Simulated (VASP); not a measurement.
# HfTaN2 (P4/mmm) in VASP: single point with PBEsol

Aim: the single point of HfTaN2 with PBEsol.

All numbers are computed with VASP 6.6.1; they aren't measurements. Logs are shortened: lines on timing, memory, paths and dates and some standing lists are left out, and cuts for length are marked.

## (1) The cell of the first run

It takes space group P4/mmm (No. 123, tetragonal). Conventional cell: a = 3.141 Å, b = 3.141 Å, c = 4.427 Å, α = 90.00°, β = 90.00°, γ = 90.00°. Within 2.9 Å of Hf (site symmetry 4/mmm) lie 6 N at 2.21 to 2.22 Å. Ta (site symmetry 4/mmm) has 6 N at 2.21 to 2.22 Å within 2.9 Å. N (site symmetry 4/mmm) has 2 Hf at 2.21 Å and 4 Ta at 2.22 Å within 2.9 Å. Within 2.9 Å of N (site symmetry 4/mmm) lie 2 Ta at 2.21 Å and 4 Hf at 2.22 Å.

## (2) Single point, PBEsol

Input file INCAR:

```
SYSTEM = HfTaN2
PREC = Accurate
ENCUT = 600
EDIFF = 1E-6
ISMEAR = -1
SIGMA = 0.1
LREAL = .FALSE.
LASPH = .TRUE.
NELM = 120
ALGO = Normal
ISIF = 2
LWAVE = .FALSE.
LCHARG = .FALSE.
GGA = PS
NBANDS = 41
GGA_COMPAT = .FALSE.
```

Input file KPOINTS:

```
Automatic mesh
0
G
  5 5 5
  0 0 0
```

Input file POSCAR:

```
HfTaN2
1.0
    4.4273291943      0.0000000000      0.0000000000
    0.0000000000      4.4417296330      0.0000000000
    0.0000000000      0.0000000000      4.4417296330
Hf Ta N
2 2 4
Direct
    0.0000000000      0.0000000000      0.0000000000
    0.0000000000      0.5000000000      0.5000000000
    0.5000000000      0.0000000000      0.5000000000
    0.5000000000      0.5000000000      0.0000000000
    0.5000000000      0.5000000000      0.5000000000
    0.0000000000      0.0000000000      0.5000000000
    0.0000000000      0.5000000000      0.0000000000
    0.5000000000      0.0000000000      0.0000000000
```

Potentials or basis: VASP PAW PBE potentials, release 64 (Hf_pv, Ta_pv, N).

Run with:

```sh
$ cat potpaw_PBE.64/Hf_pv/POTCAR potpaw_PBE.64/Ta_pv/POTCAR potpaw_PBE.64/N/POTCAR > POTCAR
$ mpirun -np 1 vasp_std > vasp.out
```

OUTCAR:

```text
SYSTEM = HfTaN2
   PREC = Accurate
   ENCUT = 600
   EDIFF = 1E-6
   ISMEAR = -1
   LREAL = .FALSE.
   LASPH = .TRUE.
   NELM = 120
   ISIF = 2
   GGA = PS

 ion  position               nearest neighbor table
   1  0.000  0.000  0.000-   8 2.21   8 2.21   6 2.22   6 2.22   7 2.22   7 2.22   4 3.14   4 3.14
                             3 3.14   3 3.14   4 3.14   3 3.14   3 3.14   4 3.14   2 3.14   2 3.14
   2  0.000  0.500  0.500-   5 2.21   5 2.21   7 2.22   7 2.22   6 2.22   6 2.22   4 3.14   3 3.14
                             3 3.14   3 3.14   4 3.14   4 3.14   4 3.14   3 3.14   1 3.14   1 3.14
   3  0.500  0.000  0.500-   6 2.21   6 2.21   8 2.22   8 2.22   5 2.22   5 2.22   2 3.14   2 3.14
                             1 3.14   1 3.14   2 3.14   1 3.14   1 3.14   2 3.14   4 3.14   4 3.14
   4  0.500  0.500  0.000-   7 2.21   7 2.21   8 2.22   5 2.22   8 2.22   5 2.22   2 3.14   1 3.14
                             1 3.14   1 3.14   2 3.14   2 3.14   2 3.14   1 3.14   3 3.14   3 3.14
   5  0.500  0.500  0.500-   2 2.21   2 2.21   4 2.22   4 2.22   3 2.22   3 2.22
   6  0.000  0.000  0.500-   3 2.21   3 2.21   1 2.22   1 2.22   2 2.22   2 2.22
   7  0.000  0.500  0.000-   4 2.21   4 2.21   1 2.22   2 2.22   1 2.22   2 2.22
   8  0.500  0.000  0.000-   1 2.21   1 2.21   4 2.22   3 2.22   4 2.22   3 2.22
[... 7 lines left out ...]
 A1 = (   0.0000000000,   4.4417296330,   0.0000000000)
 A2 = (   0.0000000000,   0.0000000000,   4.4417296330)
 A3 = (   4.4273291943,   0.0000000000,   0.0000000000)

Analysis of symmetry for initial positions (statically):
=====================================================================
 Subroutine PRICEL returns following result:

  LATTYP: Found a simple tetragonal cell.
 ALAT       =     3.1407771437
 C/A-ratio  =     1.4096285702

  Lattice vectors:

 A1 = (   0.0000000000,   2.2208648165,  -2.2208648165)
 A2 = (   0.0000000000,   2.2208648165,   2.2208648165)
 A3 = (   4.4273291943,   0.0000000000,   0.0000000000)

   2 primitive cells build up your supercell.

 Routine SETGRP: Setting up the symmetry group for a
 simple tetragonal supercell.

 Subroutine GETGRP returns: Found 16 space group operations
 (whereof 16 operations were pure point group operations)
 out of a pool of 16 trial point group operations.

The static configuration has the point symmetry D_4h.

Analysis of symmetry for dynamics (positions and initial velocities):
=====================================================================
 Subroutine PRICEL returns following result:

  LATTYP: Found a simple tetragonal cell.
 ALAT       =     3.1407771437
 C/A-ratio  =     1.4096285702

  Lattice vectors:

[... 118 lines left out ...]
   POTIM  = 0.5000    time-step for ionic-motion
   TEBEG  =    0.0;   TEEND  =   0.0 temperature during run
   PSTRESS=    0.0 pullay stress
   NELECT =      62.0000    total number of electrons
   NUPDOWN=      -1.0000    fix difference up-down
   EMIN   =  10.00;   EMAX   =-10.00  energy-range for DOS
   EFERMI =   0.00;   METHOD = LEGACY
   ISMEAR =    -1;   SIGMA  =   0.10  broadening in eV -4-tet -1-fermi 0-gaus
   EFERMI_NEDOS =   21; number of points for ismear=-14 and -15
   IALGO  =     38    algorithm
   IMIX   =      4    mixing-type and parameters
     AMIX     =   0.40;   BMIX     =  1.00
     AMIX_MAG =   1.60;   BMIX_MAG =  1.00
  volume/ion in A,a.u.               =      10.92        73.68
  Fermi-wavevector in a.u.,A,eV,Ry     =   1.460349  2.759660 29.016053  2.132620
  Thomas-Fermi vector in A             =   2.576809
   LORBIT       =      0    0 simple, 1 ext, 2 COOP (PROOUT), +10 PAW based schemes
   GGA     = PS    functional components
   LHFCALC =     F    Hartree Fock is set to
   AEXX    =    0.0000 exact exchange contribution
   IVDW    =     0    specifies the selected vdW correction
   LEPSILON=     F    determine dielectric tensor
   LRPA    =     F    only Hartree local field effects (RPA)
 non-spin polarized calculation
  energy-cutoff  :      600.00
  volume of cell :       87.35
 maximum number of plane-waves:      2945
 NGX is ok and might be reduce to    36
   NGX = 17   NGY = 17   NGZ = 17

 number of electron      62.0000004 magnetization

 Free energy of the ion-electron system (eV)
  ---------------------------------------------------
  ext. energy  EPLUGINS =         0.00000000
  ---------------------------------------------------
  free energy    TOTEN  =       -92.39440510 eV

  energy without entropy =      -92.26375796  energy(sigma->0) =      -92.32908153

 E-fermi :   8.6924     XC(G=0): -13.3120

 val. band max:        8.6711788841   @ k =   0.2000   0.2000   0.2000
 cond. band min:       8.7199629035   @ k =   0.0000   0.2000   0.0000
 fundamental gap:      0.0487840194
 Fermi energy:         8.6924332307

 k-point     1 :       0.0000    0.0000    0.0000
  band No.  band energies     occupation
      1     -27.1987      2.00000
      2     -27.1987      2.00000
      3     -27.0885      2.00000
      4     -26.9841      2.00000
      5     -26.8623      2.00000
      6     -26.8623      2.00000
[... 781 lines left out ...]
     40      12.6710      0.00000
     41      13.8287      0.00000

------------------------ aborting loop because EDIFF is reached ----------------------------------------

  FORCE on cell =-STRESS in cart. coord.  units (eV):
  Direction    XX          YY          ZZ          XY          YZ          ZX
  --------------------------------------------------------------------------------------
  -------------------------------------------------------------------------------------
  Total       -0.5095495     -0.5057730     -0.5057730     -0.0000000      0.0000000      0.0000000
  in kB       -9.3465414     -9.2772692     -9.2772692     -0.0000000      0.0000000      0.0000000
  external PRESSURE =      -9.3003599 kB  Pullay stress =       0.0000000 kB

 VOLUME and BASIS-vectors are now :
 -----------------------------------------------------------------------------
  energy-cutoff  :      600.00
  volume of cell :       87.35
      direct lattice vectors                 reciprocal lattice vectors
     4.427329194  0.000000000  0.000000000     0.225869809  0.000000000  0.000000000
     0.000000000  4.441729633  0.000000000     0.000000000  0.225137521  0.000000000
     0.000000000  0.000000000  4.441729633     0.000000000  0.000000000  0.225137521

 POSITION                                       TOTAL-FORCE (eV/Angst)
 -----------------------------------------------------------------------------------
      0.00000      0.00000      0.00000         0.000000      0.000000      0.000000
      0.00000      2.22086      2.22086         0.000000      0.000000     -0.000000
      2.21366      0.00000      2.22086        -0.000000      0.000000      0.000000
      2.21366      2.22086      0.00000        -0.000000     -0.000000      0.000000
      2.21366      2.22086      2.22086        -0.000000      0.000000     -0.000000
      0.00000      0.00000      2.22086         0.000000      0.000000     -0.000000
      0.00000      2.22086      0.00000         0.000000      0.000000      0.000000
      2.21366      0.00000      0.00000        -0.000000      0.000000      0.000000
 -----------------------------------------------------------------------------------
    total drift:                                0.000000      0.000000      0.000000

  FREE ENERGIE OF THE ION-ELECTRON SYSTEM (eV)
  ---------------------------------------------------
  free  energy   TOTEN  =       -92.3944050987 eV

  energy  without entropy=      -92.2637579625  energy(sigma->0) =      -92.32908153
```

OSZICAR:

```text
N       E                     dE             d eps       ncg     rms          rms(c)
DAV:   1     0.509677524285E+03    0.50968E+03   -0.36778E+04  1476   0.174E+03
DAV:   2    -0.662483711821E+02   -0.57593E+03   -0.55165E+03  1730   0.474E+02
DAV:   3    -0.102858361640E+03   -0.36610E+02   -0.35643E+02  1824   0.110E+02
DAV:   4    -0.103745695484E+03   -0.88733E+00   -0.87311E+00  1872   0.159E+01
DAV:   5    -0.103762043305E+03   -0.16348E-01   -0.16315E-01  1800   0.179E+00    0.865E+01
DAV:   6    -0.927652483546E+02    0.10997E+02   -0.56840E+01  1850   0.352E+01    0.604E+01
DAV:   7    -0.925207277954E+02    0.24452E+00   -0.45626E+00  1826   0.101E+01    0.345E+01
DAV:   8    -0.924347348759E+02    0.85993E-01   -0.69830E-01  1864   0.475E+00    0.729E+00
DAV:   9    -0.923955743297E+02    0.39161E-01   -0.13459E-01  1869   0.176E+00    0.197E+00
DAV:  10    -0.923947303241E+02    0.84401E-03   -0.10318E-02  1830   0.582E-01    0.685E-01
DAV:  11    -0.923944196191E+02    0.31070E-03   -0.18380E-03  1821   0.192E-01    0.101E-01
DAV:  12    -0.923944072563E+02    0.12363E-04   -0.81076E-05  1759   0.551E-02    0.450E-02
DAV:  13    -0.923944048927E+02    0.23636E-05   -0.75396E-06  1880   0.175E-02    0.288E-02
DAV:  14    -0.923944050987E+02   -0.20597E-06   -0.49478E-07  1182   0.391E-03
   1 F= -.92394405E+02 E0= -.92329082E+02  d E =-.130647E+00
```

Run time: 29 s. Hardware: 1 thread of Intel Xeon 6975P-C (Granite Rapids), shared host; peak memory 0.24 GiB.

Results:

| Property | Result |
| --- | --- |
| Free energy | -92.3944 eV |
| Pressure | -0.9 GPa |
| Band gap on the k mesh | zero (bands 31 and 32 overlap by 3.15 eV) |

Caveat: the PAW data sets were made with another functional, which shifts forces and pressure a little; spin-orbit coupling is left out, which moves the levels of the heavy elements.
